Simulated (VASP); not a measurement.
# Mg2Ir (Fm-3m) in VASP: further runs

Mg2Ir is run at these levels: PBE; tasks: single point, relaxation of cell and atoms.

Everything below comes from runs of VASP 6.6.1. Logs are shortened: lines on timing, memory, paths and dates and some standing lists are left out, and cuts for length are marked.

## Step 1: The cell of the first run

The structure is cubic, space group Fm-3m (No. 225). The conventional cell has a = 6.217 Å, b = 6.217 Å, c = 6.217 Å, α = 90.00°, β = 90.00°, γ = 90.00°. Mg (site symmetry -43m) has 4 Ir at 2.69 Å and 6 Mg at 3.11 Å within 3.5 Å. Within 3.5 Å of Ir (site symmetry m-3m) lie 8 Mg at 2.69 Å.

## Step 2: Single point, PBE

Contents of INCAR:

```
ALGO = Normal ; EDIFF = 1E-6
ENCUT = 520 ; GGA = PE
ISIF = 2 ; ISMEAR = 1
LASPH = T ; LCHARG = T
LELF = T ; LREAL = F
LVHAR = T ; LWAVE = F
NBANDS = 14 ; NELM = 100
PREC = Accurate ; SIGMA = 0.2
```

Contents of KPOINTS:

```
k-points
0
Gamma
  12 12 12
```

Contents of POSCAR:

```
Mg2Ir
1.0
    0.0000000000      3.1084240918      3.1084240918
    3.1084240918      0.0000000000      3.1084240918
    3.1084240918      3.1084240918      0.0000000000
Mg Ir
2 1
Direct
    0.7500000000      0.7500000000      0.7500000000
    0.2500000000      0.2500000000      0.2500000000
    0.0000000000      0.0000000000      0.0000000000
```

Potentials or basis: VASP PAW PBE potentials, release 64 (Mg, Ir).

Command:

```
$ cat potpaw_PBE.64/Mg/POTCAR potpaw_PBE.64/Ir/POTCAR > POTCAR
$ mpirun -np 1 vasp_std > vasp.out
```

OUTCAR:

```text
EDIFF = 1E-6
   ENCUT = 520
   GGA = PE
   ISIF = 2
   ISMEAR = 1
   LASPH = T
   LREAL = F
   NELM = 100
   PREC = Accurate

 ion  position               nearest neighbor table
   1  0.750  0.750  0.750-   3 2.69   3 2.69   3 2.69   3 2.69   2 3.11   2 3.11   2 3.11   2 3.11
                             2 3.11   2 3.11
   2  0.250  0.250  0.250-   3 2.69   3 2.69   3 2.69   3 2.69   1 3.11   1 3.11   1 3.11   1 3.11
                             1 3.11   1 3.11
   3  0.000  0.000  0.000-   1 2.69   1 2.69   1 2.69   1 2.69   2 2.69   2 2.69   2 2.69   2 2.69

  LATTYP: Found a face centered cubic cell.
 ALAT       =     6.2168481836

  Lattice vectors:

 A1 = (   0.0000000000,   3.1084240918,   3.1084240918)
 A2 = (   3.1084240918,   0.0000000000,   3.1084240918)
 A3 = (   3.1084240918,   3.1084240918,   0.0000000000)

Analysis of symmetry for initial positions (statically):
=====================================================================
 Subroutine PRICEL returns:
 Original cell was already a primitive cell.

 Routine SETGRP: Setting up the symmetry group for a
 face centered cubic supercell.

 Subroutine GETGRP returns: Found 48 space group operations
 (whereof 48 operations were pure point group operations)
 out of a pool of 48 trial point group operations.

The static configuration has the point symmetry O_h .

Analysis of symmetry for dynamics (positions and initial velocities):
=====================================================================
 Subroutine PRICEL returns:
 Original cell was already a primitive cell.

 Routine SETGRP: Setting up the symmetry group for a
 face centered cubic supercell.

 Subroutine GETGRP returns: Found 48 space group operations
 (whereof 48 operations were pure point group operations)
 out of a pool of 48 trial point group operations.

The dynamic configuration has the point symmetry O_h .

 Subroutine INISYM returns: Found 48 space group operations
 (whereof 48 operations are pure point group operations),
 and found     1 'primitive' translations

----------------------------------------------------------------------------------------

                                     Primitive cell

  volume of cell :      60.0691

  direct lattice vectors                    reciprocal lattice vectors
     0.000000000  3.108424092  3.108424092    -0.160853212  0.160853212  0.160853212
     3.108424092  0.000000000  3.108424092     0.160853212 -0.160853212  0.160853212
     3.108424092  3.108424092  0.000000000     0.160853212  0.160853212 -0.160853212

  length of vectors
     4.395975508  4.395975508  4.395975508     0.278605936  0.278605936  0.278605936

  position of ions in fractional coordinates (direct lattice)
     0.750000000  0.750000000  0.750000000
     0.250000000  0.250000000  0.250000000
     0.000000000  0.000000000  0.000000000

  ion indices of the primitive-cell ions
   primitive index   ion index
                 1           1
                 2           2
                 3           3

----------------------------------------------------------------------------------------

 KPOINTS: k-points

Automatic generation of k-mesh.
 Grid dimensions read from file:
 generate k-points for:   12   12   12

 Generating k-lattice:

  Cartesian coordinates                     Fractional coordinates (reciprocal lattice)
    -0.013404434  0.013404434  0.013404434     0.083333333  0.000000000  0.000000000
     0.013404434 -0.013404434  0.013404434     0.000000000  0.083333333  0.000000000
     0.013404434  0.013404434 -0.013404434     0.000000000  0.000000000  0.083333333

  Length of vectors
     0.023217161  0.023217161  0.023217161

  Shift w.r.t. Gamma in fractional coordinates (k-lattice)
     0.000000000  0.000000000  0.000000000

 Subroutine IBZKPT returns following result:
 ===========================================

 Found     72 irreducible k-points:

 Following reciprocal coordinates:
            Coordinates               Weight
  0.000000  0.000000  0.000000      1.000000
  0.083333  0.000000  0.000000      8.000000
  0.166667  0.000000  0.000000      8.000000
  0.250000  0.000000  0.000000      8.000000
  0.333333  0.000000  0.000000      8.000000
  0.416667  0.000000  0.000000      8.000000
[... 16 lines left out ...]
  0.500000  0.166667  0.000000     24.000000
 -0.416667  0.166667  0.000000     24.000000
 [... further k-points ...]
   k-points           NKPTS =     72   k-points in BZ     NKDIM =     72   number of bands    NBANDS=     14
   number of dos      NEDOS =    301   number of ions     NIONS =      3
   total plane-waves  NPLWV =  46656
   dimension x,y,z NGX =    36 NGY =   36 NGZ =   36
   dimension x,y,z NGXF=    72 NGYF=   72 NGZF=   72
   ions per type =               2   1
   NGX,Y,Z   is equivalent  to a cutoff of  13.61, 13.61, 13.61 a.u.
   NGXF,Y,Z  is equivalent  to a cutoff of  27.23, 27.23, 27.23 a.u.
 SYSTEM =  unknown system
   PREC   = accura    normal or accurate (medium, high low for compatibility)
   ISTART =      0    job   : 0-new  1-cont  2-samecut
   ICHARG =      2    charge: 1-file 2-atom 10-const
   ISPIN  =      1    spin polarized calculation?
   LNONCOLLINEAR =      F non collinear calculations
   LSORBIT =      F    spin-orbit coupling
   LASPH  =      T    aspherical Exc in radial PAW
   ENCUT  =  520.0 eV  38.22 Ry    6.18 a.u.   8.17  8.17  8.17*2*pi/ulx,y,z
   NELM   =    100;   NELMIN=  2; NELMDL= -5     # of ELM steps
   EDIFF  = 0.1E-05   stopping-criterion for ELM
   LREAL  =      F    real-space projection
   EDIFFG = 0.1E-04   stopping-criterion for IOM
   NSW    =      0    number of steps for IOM
   IBRION =     -1    ionic relax: 0-MD 1-quasi-New 2-CG
   NFREE  =      0    steps in history (QN), initial steepest desc. (CG)
   ISIF   =      2    stress and relaxation
   ISYM   =      2    0-nonsym 1-usesym 2-fastsym
   POTIM  = 0.5000    time-step for ionic-motion
   TEBEG  =    0.0;   TEEND  =   0.0 temperature during run
   PSTRESS=    0.0 pullay stress
   NELECT =      13.0000    total number of electrons
   NUPDOWN=      -1.0000    fix difference up-down
   EMIN   =  10.00;   EMAX   =-10.00  energy-range for DOS
   EFERMI =   0.00;   METHOD = LEGACY
   ISMEAR =     1;   SIGMA  =   0.20  broadening in eV -4-tet -1-fermi 0-gaus
   EFERMI_NEDOS =   21; number of points for ismear=-14 and -15
   IALGO  =     38    algorithm
   IMIX   =      4    mixing-type and parameters
     AMIX     =   0.40;   BMIX     =  1.00
     AMIX_MAG =   1.60;   BMIX_MAG =  1.00
  volume/ion in A,a.u.               =      20.02       135.12
  Fermi-wavevector in a.u.,A,eV,Ry     =   0.982892  1.857396 13.144264  0.966076
  Thomas-Fermi vector in A             =   2.114009
   LORBIT       =      0    0 simple, 1 ext, 2 COOP (PROOUT), +10 PAW based schemes
   GGA     = PE    functional components
   LHFCALC =     F    Hartree Fock is set to
   AEXX    =    0.0000 exact exchange contribution
   IVDW    =     0    specifies the selected vdW correction
   LEPSILON=     F    determine dielectric tensor
   LRPA    =     F    only Hartree local field effects (RPA)
 non-spin polarized calculation
 Methfessel and Paxton  Order N= 1 SIGMA  =   0.20
  energy-cutoff  :      520.00
  volume of cell :       60.07
 maximum number of plane-waves:      1639
 NGX is ok and might be reduce to    36
   NGX = 17   NGY = 17   NGZ = 17

 number of electron      12.9999999 magnetization

 Free energy of the ion-electron system (eV)
  ---------------------------------------------------
  ext. energy  EPLUGINS =         0.00000000
  ---------------------------------------------------
  free energy    TOTEN  =       -12.15564842 eV

  energy without entropy =      -12.15450142  energy(sigma->0) =      -12.15526609

 E-fermi :   2.9276     XC(G=0):  -9.6783

 val. band max:        2.9248282753   @ k =  -0.3333   0.4167   0.1667
 cond. band min:       2.9978182884   @ k =  -0.3333   0.3333   0.0833
 fundamental gap:      0.0729900131
 Fermi energy:         2.9275887609

 k-point     1 :       0.0000    0.0000    0.0000
  band No.  band energies     occupation
      1      -3.6264      2.00000
      2       1.0485      2.00000
      3       1.0485      2.00000
      4       1.0485      2.00000
      5       1.9328      2.00000
      6       1.9328      2.00000
      7       8.3248      0.00000
      8       8.3248      0.00000
      9       8.3248      0.00000
     10      10.8373      0.00000
     11      11.1693      0.00000
     12      11.1693      0.00000
     13      11.1693      0.00000
     14      11.5271      0.00000

 k-point     2 :       0.0833    0.0000    0.0000
  band No.  band energies     occupation
      1      -3.5387      2.00000
      2       1.0165      2.00000
      3       1.0741      2.00000
      4       1.0741      2.00000
      5       1.9233      2.00000
      6       1.9233      2.00000
      7       7.4697      0.00000
      8       8.2273      0.00000
      9       8.2273      0.00000
     10      10.5743      0.00000
     11      11.3071      0.00000
     12      11.3071      0.00000
     13      11.5621      0.00000
     14      11.7446      0.00000

 k-point     3 :       0.1667    0.0000    0.0000
  band No.  band energies     occupation
      1      -3.2797      2.00000
      2       0.9289      2.00000
      3       1.1379      2.00000
      4       1.1379      2.00000
      5       1.9106      2.00000
      6       1.9106      2.00000
      7       5.9871     -0.00000
      8       7.9486      0.00000
      9       7.9486      0.00000
     10      10.3199      0.00000
     11      11.2503      0.00000
     12      11.2503      0.00000
     13      11.4957      0.00000
     14      11.7366      0.00000
[... 324 lines left out ...]
 k-point    23 :       0.5000    0.1667    0.0000
  band No.  band energies     occupation
      1      -1.2987      2.00000
      2       0.4138      2.00000
      3       1.1118      2.00000
      4       1.3924      2.00000
      5       1.9640      2.00000
      6       2.1866      2.00000
      7       2.2850      2.00005
      8       5.5711     -0.00000
      9       6.0118     -0.00000
     10       8.9197      0.00000
     11      11.2131      0.00000
     12      11.6853      0.00000
     13      11.9000      0.00000
     14      13.2223      0.00000

 k-point    24 :      -0.4167    0.1667    0.0000
  band No.  band energies     occupation
      1      -1.1950      2.00000
      2       0.3944      2.00000
      3       1.0872      2.00000
      4       1.3981      2.00000
      5       1.7944      2.00000
      6       2.0737      2.00000
      7       2.4840      2.00743
      8       5.2591     -0.00000
      9       6.3029     -0.00000
     10       8.9795      0.00000
     11      11.0589      0.00000
     12      11.5841      0.00000
     13      12.2049      0.00000
     14      13.6112      0.00000

 [... further k-points ...]

------------------------ aborting loop because EDIFF is reached ----------------------------------------

  FORCE on cell =-STRESS in cart. coord.  units (eV):
  Direction    XX          YY          ZZ          XY          YZ          ZX
  --------------------------------------------------------------------------------------
  -------------------------------------------------------------------------------------
  Total       -0.0309315     -0.0309315     -0.0309315      0.0000000      0.0000000     -0.0000000
  in kB       -0.8250118     -0.8250118     -0.8250118      0.0000000      0.0000000     -0.0000000
  external PRESSURE =      -0.8250118 kB  Pullay stress =       0.0000000 kB

 VOLUME and BASIS-vectors are now :
 -----------------------------------------------------------------------------
  energy-cutoff  :      520.00
  volume of cell :       60.07
      direct lattice vectors                 reciprocal lattice vectors
     0.000000000  3.108424092  3.108424092    -0.160853212  0.160853212  0.160853212
     3.108424092  0.000000000  3.108424092     0.160853212 -0.160853212  0.160853212
     3.108424092  3.108424092  0.000000000     0.160853212  0.160853212 -0.160853212

 POSITION                                       TOTAL-FORCE (eV/Angst)
 -----------------------------------------------------------------------------------
      4.66264      4.66264      4.66264        -0.000000     -0.000000      0.000000
      1.55421      1.55421      1.55421         0.000000      0.000000     -0.000000
      0.00000      0.00000      0.00000        -0.000000      0.000000     -0.000000
 -----------------------------------------------------------------------------------
    total drift:                               -0.000000      0.000000     -0.000000

  FREE ENERGIE OF THE ION-ELECTRON SYSTEM (eV)
  ---------------------------------------------------
  free  energy   TOTEN  =       -12.1556484203 eV

  energy  without entropy=      -12.1545014161  energy(sigma->0) =      -12.15526609
```

It took 3.9 min on 1 thread of AMD EPYC, shared host; peak memory 0.22 GiB.

Results:

| Item | Value |
| --- | --- |
| Free energy | -12.1556 eV |
| Pressure | -0.1 GPa |
| Band gap on the k mesh | zero (an odd number of electrons rules out a gap without spin polarisation) |

Caveat: spin-orbit coupling is left out, which moves the levels of the heavy elements.

## Step 3: Relaxation of cell and atoms, PBE

Contents of INCAR:

```
ALGO = Fast
EDIFF = 1E-7
EDIFFG = -0.001
ENCUT = 600
GGA = PE
IBRION = 2
ISIF = 3
ISMEAR = 1
LASPH = T
LCHARG = F
LREAL = F
LWAVE = F
NELM = 60
NSW = 80
PREC = Accurate
SIGMA = 0.2
```

KPOINTS is that of step 2.

POSCAR is that of step 2.

Potentials or basis: VASP PAW PBE potentials, release 64 (Mg, Ir).

Command:

```
$ cat potpaw_PBE.64/Mg/POTCAR potpaw_PBE.64/Ir/POTCAR > POTCAR
$ mpirun -np 1 vasp_std > vasp.out
```

Run time: 6.7 min. Hardware: 1 thread of AMD EPYC, shared host; peak memory 0.23 GiB.

The run converged. Its results:

```yaml
Free_energy: -12.1559 eV
Relaxed_volume: 20.00 Å³/atom
Relaxed_cell: a = 4.395 Å, b = 4.395 Å, c = 4.395 Å, α = 60.00°, β = 60.00°, γ = 60.00°
Space_group_after_relaxing_to_0.1_Å: Fm-3m (No. 225)
Energy_gained_by_relaxing: 0.0 meV/atom
Ionic_steps: 3
Pressure_after_relaxing: 0.0 GPa
Band_gap_on_the_k_mesh: zero (an odd number of electrons rules out a gap without spin polarisation)
```

Final structure:
```
CELL_PARAMETERS angstrom
0.00000 3.10742 3.10742
3.10742 0.00000 3.10742
3.10742 3.10742 0.00000
ATOMIC_POSITIONS crystal
Mg 0.75000 0.75000 0.75000
Mg 0.25000 0.25000 0.25000
Ir 0.00000 0.00000 0.00000
```

Levels at points of the mesh, in eV from the Fermi level:
| k point | band 2 | band 3 | band 4 | band 5 | band 6 | band 7 | band 8 | band 9 | band 10 |
| --- | --- | --- | --- | --- | --- | --- | --- | --- | --- |
| (0.00, 0.00, 0.00) | -1.88 | -1.88 | -1.88 | -1.00 | -1.00 | 5.40 | 5.40 | 5.40 | 7.92 |
| (0.50, 0.00, 0.00) | -2.58 | -1.71 | -1.71 | -0.96 | -0.76 | -0.76 | 3.73 | 3.73 | 6.50 |
| (0.50, 0.50, 0.00) | -2.56 | -2.02 | -0.99 | -0.89 | -0.89 | -0.55 | 1.37 | 1.37 | 5.05 |

Caveat: spin-orbit coupling is left out, which moves the levels of the heavy elements.

The gap in the log of VASP goes by the Fermi energy; the results here count the filled bands.